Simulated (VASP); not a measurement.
# Be₁₂CO: harmonic vibrations of an adsorbate, by atoms left free

Be₁₂CO, slab, 14 atoms in the cell. RPBE, harmonic vibrations; PAW potentials Be, C, O (PBE set).

| Atoms left free | Zero-point energy (eV) | Vibrational entropy at 298 K (meV/K) | Displaced cells | Ionic steps, all stages | Electronic steps, all stages | Time (s) |
|---|---|---|---|---|---|---|
| the adsorbate | 0.179 | 0.457 | 12 | 53 | 644 | 950 |
| the adsorbate and the three nearest surface atoms | 0.433 | 0.822 | 30 | 71 | 787 | 1217 |
| the adsorbate and four metal atoms around it | 0.509 | 0.968 | 36 | 77 | 839 | 1354 |

Limits: the slab is thin and the surface cell small, so the value carries both errors; the zero-point energy and the entropy count all atoms left free, so they grow with their number.

## Input of the first row

INCAR.step1:
```
SYSTEM = Be12CO
PREC = Accurate
ENCUT = 400
EDIFF = 1E-7
ISMEAR = 1
SIGMA = 0.1
LREAL = .FALSE.
LASPH = .TRUE.
NELM = 100
ALGO = Normal
LWAVE = .FALSE.
LCHARG = .FALSE.
GGA = RP
KPAR = 2
IBRION = 2
NSW = 100
ISIF = 2
EDIFFG = -0.01
POTIM = 0.5
```

INCAR.step2, as INCAR.step1 but for:
```
- IBRION = 2
- NSW = 100
- ISIF = 2
- EDIFFG = -0.01
- POTIM = 0.5
+ IBRION = 5
+ NFREE = 2
+ POTIM = 0.015
+ NSW = 1
```

KPOINTS:
```
k-points
0
Gamma
  4 4 1
```

POSCAR.step1:
```
Be12CO
1.0
    4.5706000000      0.0000000000      0.0000000000
    2.2853000000      3.9582557106      0.0000000000
    0.0000000000      0.0000000000     19.9242000000
Be C O
12 1 1
Selective dynamics
Direct
    0.0000000000      0.0000000000      0.3011413256  F F F
    0.5000000000      0.0000000000      0.3011413256  F F F
    0.0000000000      0.5000000000      0.3011413256  F F F
    0.5000000000      0.5000000000      0.3011413256  F F F
   -0.1666666667      0.3333333333      0.3910872206  T T T
    0.3333333333      0.3333333333      0.3910872206  T T T
   -0.1666666667      0.8333333333      0.3910872206  T T T
    0.3333333333      0.8333333333      0.3910872206  T T T
    0.0000000000      0.0000000000      0.4810331155  T T T
    0.5000000000      0.0000000000      0.4810331155  T T T
    0.0000000000      0.5000000000      0.4810331155  T T T
    0.5000000000      0.5000000000      0.4810331155  T T T
    0.1666666667      0.1666666667      0.5364139850  T T T
    0.1666666667      0.1666666667      0.5951365435  T T T
```

POSCAR.step2:
```
Be12CO
1.0
    4.5706000000      0.0000000000      0.0000000000
    2.2853000000      3.9582557106      0.0000000000
    0.0000000000      0.0000000000     19.9242000000
Be C O
12 1 1
Selective dynamics
Direct
    0.0000000000      0.0000000000      0.3011413256  F F F
    0.5000000000      0.0000000000      0.3011413256  F F F
    0.0000000000      0.5000000000      0.3011413256  F F F
    0.5000000000      0.5000000000      0.3011413256  F F F
    0.8381910566      0.3309044716      0.3923398160  F F F
    0.3309044716      0.3309044716      0.3923398160  F F F
    0.8333333333      0.8333333333      0.3922036040  F F F
    0.3309044716      0.8381910566      0.3923398160  F F F
    0.0011475685      0.0011475685      0.4846930544  F F F
    0.4977048631      0.0011475685      0.4846930544  F F F
    0.0011475685      0.4977048631      0.4846930544  F F F
    0.5000000000      0.5000000000      0.4810636913  F F F
    0.1666666667      0.1666666667      0.5538945731  T T T
    0.1666666667      0.1666666667      0.6139483540  T T T
```

Commands (each step's output is kept before the next begins):
```
cat potpaw_PBE.64/Be/POTCAR potpaw_PBE.64/C/POTCAR potpaw_PBE.64/O/POTCAR > POTCAR
cp INCAR.step1 INCAR
cp POSCAR.step1 POSCAR
mpirun -np 4 vasp_std > vasp.out
# POSCAR: the relaxed cell, only the named atoms free
cp INCAR.step2 INCAR
cp POSCAR.step2 POSCAR
mpirun -np 4 vasp_std > vasp.out
```

VASP 6.6.1 took 950 s on 4 cores (Intel Xeon Platinum 8259CL @ 2.50GHz (Skylake/Cascade Lake)), a shared host.
